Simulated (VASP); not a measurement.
A cell of ZnS (wurtzite) near equilibrium:

```xyz
4
Lattice="1.8917 -3.2766 0.0000 1.8917 3.2766 0.0000 0.0000 0.0000 6.2000" Properties=species:S:1:pos:R:3 pbc="T T T"
Zn     1.8917    -1.0922     3.1011
Zn     1.8917     1.0922     0.0011
S      1.8917    -1.0922     5.4239
S      1.8917     1.0922     2.3239
```

Calculation: PBEsol GGA, VASP's PBE PAW potentials (set 64) (plane waves; VASP).

```json
[
 {"run": "as it is", "ΔE (meV/atom)": "0.0", "σxx": "0.19", "σyy": "0.19", "σzz": "0.27", "largest shear component, with its sign (GPa)": "0.00", "gap (eV)": "2.17"},
 {"run": "after one change", "ΔE (meV/atom)": "0.5", "σxx": "0.20", "σyy": "0.20", "σzz": "0.28", "largest shear component, with its sign (GPa)": "-0.57", "gap (eV)": "2.16"}
]
```
Stress is in GPa, positive when the cell is compressed; gaps are those on the k-mesh, and 0.00 means metallic.

What was changed between the two runs?
(A) shear strain γ_xz = +1.5 %
(B) isotropic strain of -3.0 %
(C) isotropic strain of -1.5 %
(D) biaxial strain of +1.5 % in the xz plane

A, shear strain γ_xz = +1.5 %

The compound is ZnS in the wurtzite structure, the high-temperature form.
